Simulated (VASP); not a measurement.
Computed with vdW-DF-cx, VASP's PBE PAW potentials (set 64) (plane waves; VASP).

VASP input:

POSCAR:
```
SnO
1.0
  3.8229146527   0.0000000000   0.0000000000
  0.0000000000   3.8229146527   0.0000000000
  0.0000000000   0.0000000000   4.6900582502
Sn O
2 2
Cartesian
  1.9114573264   0.0000000000   3.5331702076
  0.0000000000   1.9114573264   1.1568880426
  1.9114573264   1.9114573264   0.0000000000
  0.0000000000   0.0000000000   0.0000000000
```

INCAR:
```
! general
SYSTEM   = SnO
PREC     = Accurate
ENCUT    = 520
LREAL    = .False.
LASPH    = .True.
ICHARG   = 11

! electronic loop
EDIFF    = 1E-7
NELM     = 100
ALGO     = Normal
LMAXMIX  = 4

! smearing
ISMEAR   = 0
SIGMA    = 0.05

! functional
GGA      = CX
LUSE_VDW = .True.
AGGAC    = 0.0

! output
LWAVE    = .False.
LCHARG   = .False.
LORBIT   = 11
```

**KPOINTS**
```
k-points along high-symmetry lines
10
Line-mode
Reciprocal
  0.000000   0.000000   0.000000 ! GAMMA
  0.000000   0.500000   0.000000 ! X

  0.000000   0.500000   0.000000 ! X
  0.500000   0.500000   0.000000 ! M

  0.500000   0.500000   0.000000 ! M
  0.000000   0.000000   0.000000 ! GAMMA

  0.000000   0.000000   0.000000 ! GAMMA
  0.000000   0.000000   0.500000 ! Z

  0.000000   0.000000   0.500000 ! Z
  0.000000   0.500000   0.500000 ! R

  0.000000   0.500000   0.500000 ! R
  0.500000   0.500000   0.500000 ! A

  0.500000   0.500000   0.500000 ! A
  0.000000   0.000000   0.500000 ! Z

  0.000000   0.500000   0.000000 ! X
  0.000000   0.500000   0.500000 ! R

  0.500000   0.500000   0.000000 ! M
  0.500000   0.500000   0.500000 ! A
```

POTCAR, in this order: Sn_d O (PBE.64 set). Program: vasp_std. Read from the step before: CHGCAR.

Output of the run:

OSZICAR:
```
       N       E                     dE             d eps       ncg     rms          rms(c)
DAV:   1     0.394556746877E+03    0.39456E+03   -0.20711E+04  4400   0.259E+03
DAV:   2     0.376369048682E+02   -0.35692E+03   -0.35091E+03  4704   0.585E+02
DAV:   3    -0.112077346199E+02   -0.48845E+02   -0.48135E+02  5328   0.186E+02
DAV:   4    -0.130353326387E+02   -0.18276E+01   -0.18240E+01  4824   0.396E+01
DAV:   5    -0.130870282027E+02   -0.51696E-01   -0.51685E-01  5648   0.673E+00
DAV:   6    -0.130890543473E+02   -0.20261E-02   -0.20261E-02  5608   0.112E+00
DAV:   7    -0.130891420533E+02   -0.87706E-04   -0.87706E-04  6256   0.184E-01
DAV:   8    -0.130891434975E+02   -0.14442E-05   -0.14443E-05  5704   0.216E-02
DAV:   9    -0.130891435691E+02   -0.71573E-07   -0.71976E-07  4032   0.335E-03
   1 F= -.13089144E+02 E0= -.13087253E+02  d E =-.378212E-02
```

File OUTCAR:
```
 val. band max:        7.1190964702   @ k =   0.5000   0.5000   0.0000

 cond. band min:       7.1694048452   @ k =   0.0000   0.0000   0.0556



 k-point     1 :       0.0000    0.0000    0.0000
  band No.  band energies     occupation
      1     -14.6655      2.00000
      2     -14.2559      2.00000
      3     -14.2559      2.00000
      4     -14.2422      2.00000
      5     -14.2124      2.00000
      6     -14.2059      2.00000
      7     -14.1480      2.00000
      8     -14.1437      2.00000
      9     -14.1215      2.00000
     10     -14.1215      2.00000
     11     -12.8086      2.00000
     12     -10.1886      2.00000
     13      -0.2495      2.00000
     14       0.3395      2.00000
     15       1.0320      2.00000
     16       1.0320      2.00000
     17       3.8329      2.00000
     18       4.1257      2.00000
     19       4.1257      2.00000
     20       7.1843      0.51270
     21       9.4518      0.00000
     22      11.6647      0.00000
     23      11.6647      0.00000
     24      12.0022      0.00000

 k-point     2 :       0.0000    0.0556    0.0000
  band No.  band energies     occupation
      1     -14.6637      2.00000
      2     -14.2554      2.00000
      3     -14.2550      2.00000
      4     -14.2415      2.00000
      5     -14.2124      2.00000
      6     -14.2047      2.00000
      7     -14.1539      2.00000
      8     -14.1489      2.00000
      9     -14.1224      2.00000
     10     -14.1224      2.00000
     11     -12.7820      2.00000
     12     -10.2040      2.00000
     13      -0.2702      2.00000
     14       0.3482      2.00000
     15       1.0525      2.00000
     16       1.0528      2.00000
     17       3.7839      2.00000
     18       4.0937      2.00000
     19       4.0979      2.00000
     20       7.1913      0.39305
     21       9.5469      0.00000
     22      11.3011      0.00000
     23      11.6845      0.00000
     24      12.1766      0.00000

...
```

The density is held fixed in this step, so its total energy and stress have no physical meaning. Unless said otherwise, spin-orbit coupling is left out, though it shifts the bands of the heavy elements here.

The compound is SnO in the litharge structure. It was relaxed first. The band edges printed in OUTCAR don't bound a real gap: band 20 at Γ lies above the printed valence band maximum and is only partly filled, so this run gives a metal. Real SnO is a semiconductor with a small indirect gap, which this functional closes at its own relaxed geometry.
